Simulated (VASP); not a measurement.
# Si (a cell with a defect) in VASP: notebook, part 3 of 3

VASP 6.6.1. The steps go on from the part before.

## Step 7: Single point, PBEsol

File INCAR:

```
  PREC = Accurate
  ENCUT = 520
  EDIFF = 1E-6
  ISMEAR = -1
  SIGMA = 0.05
  LREAL = Auto
  LASPH = T
  NELM = 80
  ALGO = Normal
  ISIF = 2
  LWAVE = F
  LCHARG = F
  GGA = PS
  NBANDS = 48
```

File KPOINTS:

```
regular mesh
0
Gamma
  2 2 2
```

File POSCAR:

```
Si
1.0
    0.0000000000      5.4300000000      5.4300000000
    5.4300000000      0.0000000000      5.4300000000
    5.4300000000      5.4300000000      0.0000000000
Si
17
Direct
    0.0077440147     -0.0901197053      0.0439318600
    0.0894935543      0.1237476980      0.0833425414
    0.0412246777     -0.0405801105      0.4478729282
    0.2239963168      0.1104788214      0.4429097606
   -0.0550092081      0.4856906077     -0.0407918969
    0.1882228361      0.5787569061      0.0392357274
    0.0338397790      0.4894935543      0.4004327808
    0.1001104972      0.6163351750      0.5741436464
    0.4708287293      0.0217495396      0.0337384899
    0.6442173112      0.0378084715      0.2125782689
    0.5235267035     -0.0505064457      0.5574861878
    0.6740055249      0.0722375691      0.6479650092
    0.5833517495      0.4071823204     -0.0261141805
    0.5683241252      0.6282688766      0.1403683241
    0.4732688766      0.4279465930      0.5506169429
    0.6461786372      0.5964732965      0.5929558011
   -0.0448618785      0.1781767956      0.7371454880
```

Potentials or basis: VASP PAW PBE potentials, release 64 (Si).

The run is started by

```
$ cat potpaw_PBE.64/Si/POTCAR > POTCAR
$ mpirun -np 1 vasp_std > vasp.out
```

OUTCAR:

```text
PREC = Accurate
   ENCUT = 520
   EDIFF = 1E-6
   ISMEAR = -1
   LREAL = Auto
   LASPH = T
   NELM = 80
   ISIF = 2
   GGA = PS

 ion  position               nearest neighbor table
   1  0.008  0.910  0.044-   2 2.21   6 2.21  17 2.29  10 2.31   7 3.00
   2  0.089  0.124  0.083-   1 2.21   5 2.28   3 2.34   9 2.49  17 3.08
   3  0.041  0.959  0.448-   8 2.19   4 2.20   2 2.34  12 2.37  17 3.06
   4  0.224  0.110  0.443-   3 2.20  17 2.25  11 2.38   7 2.45  10 2.71   9 2.97
   5  0.945  0.486  0.959-   2 2.28  14 2.42   8 2.42   6 2.70  13 3.06
   6  0.188  0.579  0.039-   1 2.21   7 2.28  13 2.52   5 2.70
   7  0.034  0.489  0.400-   6 2.28   8 2.34   4 2.45  16 2.47  17 2.54   1 3.00
   8  0.100  0.616  0.574-   3 2.19   7 2.34   5 2.42  15 2.44
   9  0.471  0.022  0.034-  10 2.42  12 2.49   2 2.49  14 2.50   4 2.97
  10  0.644  0.038  0.213-  11 2.17   1 2.31   9 2.42  13 2.44   4 2.71
  11  0.524  0.949  0.557-  10 2.17  12 2.29  16 2.30   4 2.38
  12  0.674  0.072  0.648-  11 2.29  15 2.30   3 2.37   9 2.49  17 3.10
  13  0.583  0.407  0.974-  16 2.44  10 2.44   6 2.52  14 2.52  17 2.74   5 3.06
  14  0.568  0.628  0.140-   5 2.42   9 2.50  13 2.52  15 2.61
  15  0.473  0.428  0.551-  12 2.30   8 2.44  16 2.47  14 2.61
  16  0.646  0.596  0.593-  11 2.30  13 2.44   7 2.47  15 2.47  17 2.94
  17  0.955  0.178  0.737-   4 2.25   1 2.29   7 2.54  13 2.74  16 2.94   3 3.06   2 3.08  12 3.10

  LATTYP: Found a face centered cubic cell.
 ALAT       =    10.8600000000

  Lattice vectors:

 A1 = (   0.0000000000,   5.4300000000,   5.4300000000)
 A2 = (   5.4300000000,   0.0000000000,   5.4300000000)
 A3 = (   5.4300000000,   5.4300000000,   0.0000000000)

Analysis of symmetry for initial positions (statically):
=====================================================================
 Subroutine PRICEL returns:
 Original cell was already a primitive cell.

 Routine SETGRP: Setting up the symmetry group for a
 face centered cubic supercell.

 Subroutine GETGRP returns: Found  1 space group operations
 (whereof  1 operations were pure point group operations)
 out of a pool of 48 trial point group operations.

The static configuration has the point symmetry C_1 .

Analysis of symmetry for dynamics (positions and initial velocities):
[... 152 lines left out ...]
   IVDW    =     0    specifies the selected vdW correction
   LEPSILON=     F    determine dielectric tensor
   LRPA    =     F    only Hartree local field effects (RPA)
 non-spin polarized calculation
  energy-cutoff  :      520.00
  volume of cell :      320.21
 maximum number of plane-waves:      8646
 NGX is ok and might be reduce to    60
   NGX = 29   NGY = 29   NGZ = 29

 number of electron      68.0000000 magnetization

 Free energy of the ion-electron system (eV)
  ---------------------------------------------------
  ext. energy  EPLUGINS =         0.00000000
  ---------------------------------------------------
  free energy    TOTEN  =       -90.43740954 eV

  energy without entropy =      -90.38803429  energy(sigma->0) =      -90.41272191

 E-fermi :   6.4892     XC(G=0):  -9.8842

 val. band max:        6.4126388093   @ k =   0.5000   0.5000   0.0000
 cond. band min:       6.5251984947   @ k =   0.5000   0.0000   0.5000
 fundamental gap:      0.1125596854
 Fermi energy:         6.4892469679

 k-point     1 :       0.0000    0.0000    0.0000
  band No.  band energies     occupation
      1      -6.2046      2.00000
      2      -3.7902      2.00000
      3      -3.7134      2.00000
      4      -3.5620      2.00000
      5      -3.4250      2.00000
      6      -2.5303      2.00000
[... 381 lines left out ...]
     45      10.0686      0.00000
     46      10.1554      0.00000
 [bands above 46 left out]

------------------------ aborting loop because EDIFF is reached ----------------------------------------

  FORCE on cell =-STRESS in cart. coord.  units (eV):
  Direction    XX          YY          ZZ          XY          YZ          ZX
  --------------------------------------------------------------------------------------
  -------------------------------------------------------------------------------------
  Total        3.3460122      1.0677750      4.5180511     -0.1989664     -4.3990244      1.7855595
  in kB       16.7420493      5.3427006     22.6064433     -0.9955451    -22.0108830      8.9341949
  external PRESSURE =      14.8970644 kB  Pullay stress =       0.0000000 kB

 VOLUME and BASIS-vectors are now :
 -----------------------------------------------------------------------------
  energy-cutoff  :      520.00
  volume of cell :      320.21
      direct lattice vectors                 reciprocal lattice vectors
     0.000000000  5.430000000  5.430000000    -0.092081031  0.092081031  0.092081031
     5.430000000  0.000000000  5.430000000     0.092081031 -0.092081031  0.092081031
     5.430000000  5.430000000  0.000000000     0.092081031  0.092081031 -0.092081031

 POSITION                                       TOTAL-FORCE (eV/Angst)
 -----------------------------------------------------------------------------------
      5.17920      0.28060      4.98270        -0.482624     -0.410541     -0.215108
      1.12450      0.93850      1.15790         0.023056      1.258813      1.068774
      7.64160      2.65580      5.43350         0.899965     -1.598403     -0.237001
      3.00490      3.62130      1.81620        -0.058631      1.172047      1.842453
      7.84580     10.33980      7.76860         0.948886     -0.148564      1.145073
      3.35570      1.23510      4.16470        -2.027009     -0.273725     -0.567307
[... 9 lines left out ...]
      6.45860      6.72850      6.74760        -0.905680      0.356166     -0.871855
      4.97020      9.18910      6.15390         1.044755     -0.654538     -0.702274
 -----------------------------------------------------------------------------------
    total drift:                                0.004690      0.006438     -0.000280

  FREE ENERGIE OF THE ION-ELECTRON SYSTEM (eV)
  ---------------------------------------------------
  free  energy   TOTEN  =       -90.4374095426 eV

  energy  without entropy=      -90.3880342861  energy(sigma->0) =      -90.41272191
```

OSZICAR:

```text
N       E                     dE             d eps       ncg     rms          rms(c)
DAV:   1     0.152549019724E+03    0.15255E+03   -0.25891E+04   768   0.117E+03
DAV:   2    -0.774250738626E+02   -0.22997E+03   -0.21813E+03   920   0.169E+02
DAV:   3    -0.920199966986E+02   -0.14595E+02   -0.14212E+02   976   0.370E+01
DAV:   4    -0.923313431223E+02   -0.31135E+00   -0.30996E+00   960   0.659E+00
DAV:   5    -0.923385184977E+02   -0.71754E-02   -0.71714E-02   968   0.972E-01    0.142E+01
DAV:   6    -0.908886662410E+02    0.14499E+01   -0.13767E+00   912   0.396E+00    0.830E+00
DAV:   7    -0.904448530360E+02    0.44381E+00   -0.15471E+00   936   0.361E+00    0.154E+00
DAV:   8    -0.904392208057E+02    0.56322E-02   -0.11173E-01   896   0.124E+00    0.790E-01
DAV:   9    -0.904375600337E+02    0.16608E-02   -0.12058E-02   952   0.367E-01    0.336E-01
DAV:  10    -0.904373546469E+02    0.20539E-03   -0.15535E-03   920   0.131E-01    0.125E-01
DAV:  11    -0.904374072956E+02   -0.52649E-04   -0.24574E-04   928   0.557E-02    0.427E-02
DAV:  12    -0.904374083945E+02   -0.10989E-05   -0.32169E-05   896   0.207E-02    0.164E-02
DAV:  13    -0.904374097294E+02   -0.13348E-05   -0.50121E-06   920   0.748E-03    0.389E-03
DAV:  14    -0.904374095426E+02    0.18672E-06   -0.59083E-07   576   0.281E-03
   1 F= -.90437410E+02 E0= -.90412722E+02  d E =-.493753E-01
```

stdout:

```text
POSCAR found type information on POSCAR Si
 POSCAR found :  1 types and      17 ions
 scaLAPACK will be used
 -----------------------------------------------------------------------------
|                                                                             |
|                                                                             |
|     You enforced a specific xc type in the INCAR file but a different       |
|     I HOPE YOU KNOW WHAT YOU ARE DOING!                                     |
|                                                                             |
 -----------------------------------------------------------------------------

 LDA part: xc-table for (Slater+PW92), standard interpolation
 POSCAR, INCAR and KPOINTS ok, starting setup
 FFT: planning ... GRIDC
 FFT: planning ... GRID_SOFT
 FFT: planning ... GRID
 WAVECAR not read
 entering main loop
```

Wall time 2.5 min (1 thread of Intel Xeon 6975P-C (Granite Rapids), shared host); peak memory 0.45 GiB.

What came out:

```yaml
Free_energy: -90.4374 eV
Pressure: 1.5 GPa
Largest_force: 2.986 eV/Å
Band_gap_on_the_k_mesh: zero (band 34 reaches 6.53 eV, above the bottom of band 35 at 6.40 eV)
```

Forces in eV/Å, atoms in the order of the input:
```
Si  -0.483 -0.411 -0.215
Si   0.023  1.259  1.069
Si   0.900 -1.598 -0.237
Si  -0.059  1.172  1.842
Si   0.949 -0.149  1.145
Si  -2.027 -0.274 -0.567
Si   1.064  0.046 -0.825
Si  -1.152  2.173 -1.693
Si  -1.006 -0.029 -0.659
Si  -1.299 -1.851  1.297
Si   1.003  0.183 -1.688
Si   1.173  0.798  0.160
Si   0.841 -0.288  0.265
Si  -0.303  0.648 -0.259
Si   0.238 -1.381  1.939
Si  -0.906  0.356 -0.872
Si   1.045 -0.655 -0.702
```

Stress tensor (GPa, compression positive):
```
 1.67 -0.10  0.89
-0.10  0.53 -2.20
 0.89 -2.20  2.26
```

Levels at points of the mesh, in eV from the Fermi level:
| k point | band 31 | band 32 | band 33 | band 34 | band 35 | band 36 | band 37 | band 38 |
| --- | --- | --- | --- | --- | --- | --- | --- | --- |
| (0.00, 0.00, 0.00) | -0.82 | -0.73 | -0.55 | -0.16 | -0.09 | 0.14 | 0.26 | 0.52 |
| (0.50, 0.00, 0.00) | -1.18 | -0.82 | -0.44 | -0.30 | 0.05 | 0.27 | 0.73 | 0.98 |
| (0.00, 0.50, 0.00) | -0.86 | -0.76 | -0.16 | -0.08 | 0.34 | 0.57 | 0.71 | 0.94 |
| (0.00, 0.00, 0.50) | -1.18 | -0.57 | -0.28 | -0.09 | 0.13 | 0.25 | 0.80 | 0.93 |
| (0.50, 0.50, 0.50) | -1.04 | -0.97 | -0.43 | -0.33 | 0.33 | 0.41 | 0.90 | 1.10 |
| (0.50, 0.50, 0.00) | -1.43 | -0.81 | -0.54 | -0.08 | 0.38 | 0.97 | 1.30 | 1.65 |
| (0.00, 0.50, 0.50) | -1.13 | -0.73 | -0.62 | -0.29 | 0.42 | 0.91 | 1.10 | 1.67 |
| (0.50, 0.00, 0.50) | -1.27 | -0.92 | -0.83 | 0.04 | 0.77 | 1.11 | 1.18 | 1.47 |

Caveat: the k points lie up to 0.50 Å⁻¹ apart; the PAW data sets were made with another functional, which shifts forces and pressure a little.
